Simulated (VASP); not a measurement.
Computed with rev-vdW-DF2, VASP's PBE PAW potentials (set 64) (plane waves; VASP).

Input for VASP

**INCAR**
```
# general
SYSTEM    =  VN
PREC      =  Accurate
ENCUT     =  520   # plane-wave cut-off (eV)
LREAL     =  .FALSE.
LASPH     =  .TRUE.   # aspherical one-centre terms

# electronic loop
EDIFF     =  1E-6   # SCF stop (eV)
NELM      =  100
ALGO      =  Normal
LMAXMIX   =  4

# smearing
ISMEAR    =  1
SIGMA     =  0.1   # width (eV)

# functional
GGA       =  MK
LUSE_VDW  =  .TRUE.
AGGAC     =  0.0
PARAM1    =  0.1234568
PARAM2    =  0.7114
ZAB_VDW   =  -1.8867

# ions
IBRION    =  2   # conjugate gradients
NSW       =  60
ISIF      =  3   # ions, shape and volume
EDIFFG    =  -0.01

# output
LWAVE     =  .FALSE.
LCHARG    =  .FALSE.
```

POSCAR:
```
VN
1.0
  0.0000000000   2.0700000000   2.0700000000
  2.0700000000   0.0000000000   2.0700000000
  2.0700000000   2.0700000000   0.0000000000
V N
1 1
Direct
  0.0000000000   0.0000000000   0.0000000000
  0.5000000000   0.5000000000   0.5000000000
```

### KPOINTS
```
Automatic mesh
0
Gamma
14 14 14
0 0 0
```

POTCAR, in this order: V_sv N (PBE.64 set). Program: vasp_std.

Output of the run:

OSZICAR:
```
       N       E                     dE             d eps       ncg     rms          rms(c)
DAV:   1     0.150084886125E+03    0.15008E+03   -0.10024E+04  2704   0.157E+03
DAV:   2    -0.132699571871E+02   -0.16335E+03   -0.15831E+03  2904   0.424E+02
DAV:   3    -0.209622778811E+02   -0.76923E+01   -0.75869E+01  2977   0.936E+01
DAV:   4    -0.210743492129E+02   -0.11207E+00   -0.11194E+00  3044   0.111E+01
DAV:   5    -0.210755209553E+02   -0.11717E-02   -0.11717E-02  3079   0.109E+00    0.292E+01
DAV:   6    -0.169738719144E+02    0.41016E+01   -0.33109E+01  3400   0.730E+01    0.102E+01
DAV:   7    -0.158760745369E+02    0.10978E+01   -0.91275E+00  3151   0.380E+01    0.955E+00
DAV:   8    -0.157290581081E+02    0.14702E+00   -0.83843E-01  2916   0.137E+01    0.126E+00
DAV:   9    -0.157138329108E+02    0.15225E-01   -0.47003E-02  2862   0.320E+00    0.369E-01
DAV:  10    -0.157125966572E+02    0.12363E-02   -0.50050E-03  3523   0.937E-01    0.335E-01
DAV:  11    -0.157123005676E+02    0.29609E-03   -0.27313E-03  2729   0.711E-01    0.175E-01
DAV:  12    -0.157122309386E+02    0.69629E-04   -0.25444E-04  2729   0.235E-01    0.387E-02
DAV:  13    -0.157122319735E+02   -0.10349E-05   -0.21634E-05  2939   0.511E-02    0.119E-02
DAV:  14    -0.157122315123E+02    0.46126E-06   -0.19409E-06  1894   0.185E-02
   1 F= -.15712232E+02 E0= -.15712237E+02  d E =-.157122E+02
       N       E                     dE             d eps       ncg     rms          rms(c)
DAV:   1    -0.167828359095E+02   -0.10706E+01   -0.24909E+01  2714   0.781E+01    0.136E+01
DAV:   2    -0.159111393438E+02    0.87170E+00   -0.43219E+00  2714   0.337E+01    0.345E+00
DAV:   3    -0.157323332280E+02    0.17881E+00   -0.73206E-01  3094   0.102E+01    0.206E+00
DAV:   4    -0.156944719177E+02    0.37861E-01   -0.17391E-01  2899   0.628E+00    0.101E+00
DAV:   5    -0.156928492934E+02    0.16226E-02   -0.91931E-03  2714   0.152E+00    0.292E-01
DAV:   6    -0.156924300474E+02    0.41925E-03   -0.19645E-03  2824   0.568E-01    0.447E-02
DAV:   7    -0.156924249303E+02    0.51171E-05   -0.39787E-05  2965   0.830E-02    0.186E-02
DAV:   8    -0.156924235583E+02    0.13720E-05   -0.54747E-06  2794   0.365E-02    0.632E-03
DAV:   9    -0.156924237776E+02   -0.21934E-06   -0.40176E-07  1362   0.647E-03
   2 F= -.15692424E+02 E0= -.15692499E+02  d E =0.198077E-01
       N       E                     dE             d eps       ncg     rms          rms(c)
DAV:   1    -0.161546024168E+02   -0.46218E+00   -0.94810E+00  2704   0.503E+01    0.821E+00
DAV:   2    -0.159066135424E+02    0.24799E+00   -0.25456E+00  2717   0.248E+01    0.303E+00
DAV:   3    -0.157362874034E+02    0.17033E+00   -0.44591E-01  3085   0.870E+00    0.115E+00
DAV:   4    -0.157275895909E+02    0.86978E-02   -0.64392E-02  2794   0.274E+00    0.427E-01
DAV:   5    -0.157267273053E+02    0.86229E-03   -0.36555E-03  3158   0.675E-01    0.273E-01
DAV:   6    -0.157264236875E+02    0.30362E-03   -0.16703E-03  2851   0.549E-01    0.928E-02
DAV:   7    -0.157263920497E+02    0.31638E-04   -0.15113E-04  2774   0.200E-01    0.119E-02
DAV:   8    -0.157263923050E+02   -0.25523E-06   -0.45134E-06  2800   0.287E-02
   3 F= -.15726392E+02 E0= -.15726431E+02  d E =-.141608E-01
```

**OUTCAR**
```
------------------------ aborting loop because EDIFF is reached ----------------------------------------
  FORCE on cell =-STRESS in cart. coord.  units (eV):
  Direction    XX          YY          ZZ          XY          YZ          ZX
  --------------------------------------------------------------------------------------
  Total       -0.0173855     -0.0173855     -0.0173855      0.0000000     -0.0000000      0.0000000
  in kB       -1.6152810     -1.6152810     -1.6152810      0.0000000     -0.0000000      0.0000000
  external PRESSURE =      -1.6152810 kB  Pullay stress =       0.0000000 kB
  volume of cell :       17.24
      direct lattice vectors                 reciprocal lattice vectors
     0.000000000  2.050564434  2.050564434    -0.243835303  0.243835303  0.243835303
     2.050564434 -0.000000000  2.050564434     0.243835303 -0.243835303  0.243835303
     2.050564434  2.050564434  0.000000000     0.243835303  0.243835303 -0.243835303
  FREE ENERGIE OF THE ION-ELECTRON SYSTEM (eV)
  ---------------------------------------------------
  free  energy   TOTEN  =       -15.7263923050 eV

  energy  without entropy=      -15.7265080124  energy(sigma->0) =      -15.72643087

 reached required accuracy - stopping structural energy minimisation
```
(Selected blocks of OUTCAR.)

CONTCAR:
```
VN
   1.00000000000000
     0.0000000000000000    2.0505644340656812    2.0505644340656812
     2.0505644340656812   -0.0000000000000000    2.0505644340656812
     2.0505644340656812    2.0505644340656812    0.0000000000000000
  V               N
     1     1
Direct
     0.0000000000000000    0.0000000000000000    0.0000000000000000
     0.5000000000000000    0.5000000000000000    0.5000000000000000
```

Energy and stress use the plane-wave basis of the starting cell.

The compound is VN in the rock salt structure, which distorts at low temperature. This run relaxes it. Symmetry was kept, so distortions that lower it aren't found. The run is not spin-polarised, so no magnetic state was tried. VASP warned that the highest band is occupied, so more bands are needed.
